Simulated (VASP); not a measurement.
Input:

```xyz
3
Lattice="3.4935 0.0000 0.0000 -1.7467 3.0255 0.0000 0.0000 0.0000 19.1911" Properties=species:S:1:pos:R:3 pbc="T T T"
Te     0.0000     2.0170    11.3587
Te     0.0000     2.0170     7.8324
Mo     1.7468     1.0085     9.5956
```

Computed with PBE GGA with D3 dispersion (Becke-Johnson damping), VASP's PBE PAW potentials (set 64) (plane waves; VASP). Settings: PREC = Normal, EDIFF = 1E-5, 400 eV cut-off, 12×12×1 Γ-centred mesh, Gaussian smearing of 0.050 eV, potentials Te Mo_sv.

Q: The ions and cell shape at fixed volume are relaxed. Which structure does the run end with?

A: 
```xyz
3
Lattice="3.5048 0.0000 0.0000 -1.7524 3.0352 0.0000 0.0000 0.0000 19.0676" Properties=species:S:1:pos:R:3 pbc="T T T"
Te     0.0000     2.0235    11.3496
Te     0.0000     2.0235     7.7180
Mo     1.7524     1.0117     9.5338
```

Q: How much energy does the relaxation gain?

A: The energy (σ→0) changes by -16.9 meV/atom, in 6 ionic steps.

```
step  E(σ→0) (eV)  max force (eV/Å)  pressure (GPa)  volume (Å³)
----  -----------  ----------------  --------------  -----------
1        -19.1605             0.876            1.45       202.84
2        -19.2003             0.056            0.27       202.84
3        -19.2026             0.108            0.48       202.84
4        -19.2061             0.089            0.36       202.84
5        -19.2112             0.035            0.00       202.84
6        -19.2112             0.026           -0.07       202.84
```

The cell is a sheet with vacuum, built from MoTe2 (2H layered).
